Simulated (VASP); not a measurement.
All values below come from r2SCAN meta-GGA, VASP's PBE PAW potentials (set 64) (plane waves; VASP).

Gaps are without spin-orbit coupling.

```yaml
volume_per_atom: 11.45 Å³/atom
band gap (over mesh and band path): 2.52 eV
smallest direct gap (over mesh and band path): 2.87 eV
```

### Question
Which relaxed crystal gives these values?
(A) MgSe, F-43m (216)
(B) SrTe, Fm-3m (225)
(C) AlGa3N4, P-43m (215)
(D) TiO2, I4_1/amd (141)

### Answer
D, TiO2, I4_1/amd (141)
